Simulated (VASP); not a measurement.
Calculation: PBEsol GGA, VASP's PBE PAW potentials (set 64) (plane waves; VASP).

VASP input:

KPOINTS:
```
Automatic
0
Gamma
 8 8 8
0 0 0
```

File POSCAR:
```
KBr
1.0
  0.0000000000   2.7514035218   2.7514035218
  2.7514035218   0.0000000000   2.7514035218
  2.7514035218   2.7514035218   0.0000000000
K Br
1 1
Cart
  0.0000000000   0.0000000000   0.0000000000
  2.7514035218   2.7514035218   2.7514035218
```

### INCAR
```
SYSTEM  =  KBr
PREC  =  Accurate; ENCUT  =  500; LREAL  =  F
LASPH  =  T
EDIFF  =  1E-6; NELM  =  100; ALGO  =  Normal
LMAXMIX  =  4
ISMEAR  =  0; SIGMA  =  0.05
GGA  =  PS
IBRION  =  2; NSW  =  40; ISIF  =  3
EDIFFG  =  -0.02; PSTRESS  =  450
LWAVE  =  F; LCHARG  =  F
```

POTCAR, in this order: K_sv Br (PBE.64 set). Program: vasp_std.

Energy and stress use the plane-wave basis of the starting cell.

What does the run give for the energy per atom (σ→0), volume per atom, band gap (on the k-mesh)?

```yaml
energy per atom (σ→0): -1.976 eV/atom
band gap (on the k-mesh): 3.67 eV
volume_per_atom: 18.89 Å^3/atom
```

### OSZICAR
```
...
       N       E                     dE             d eps       ncg     rms          rms(c)
DAV:   1    -0.395270774847E+01    0.16448E-01   -0.50274E-03   848   0.795E-01    0.834E-02
DAV:   2    -0.395256145854E+01    0.14629E-03   -0.37428E-04   856   0.209E-01    0.546E-02
DAV:   3    -0.395251247179E+01    0.48987E-04   -0.17888E-04  1204   0.125E-01    0.395E-02
DAV:   4    -0.395251615078E+01   -0.36790E-05   -0.46974E-06   856   0.267E-02    0.151E-02
DAV:   5    -0.395251761846E+01   -0.14677E-05   -0.40551E-06  1016   0.129E-02    0.241E-03
DAV:   6    -0.395251775666E+01   -0.13820E-06   -0.12353E-07   416   0.190E-03
   7 F= 0.66584074E+01 E0= 0.66584074E+01  d E =-.185875E-04
```

The compound is KBr in the rock salt structure. This run relaxes it under an external pressure of 45 GPa, where the phase is hypothetical: real KBr turns to the CsCl structure at a far lower pressure. F and E0 in the last line of OSZICAR include the pressure–volume term, which the energy per atom leaves out. Symmetry was kept, so distortions that lower it aren't found.
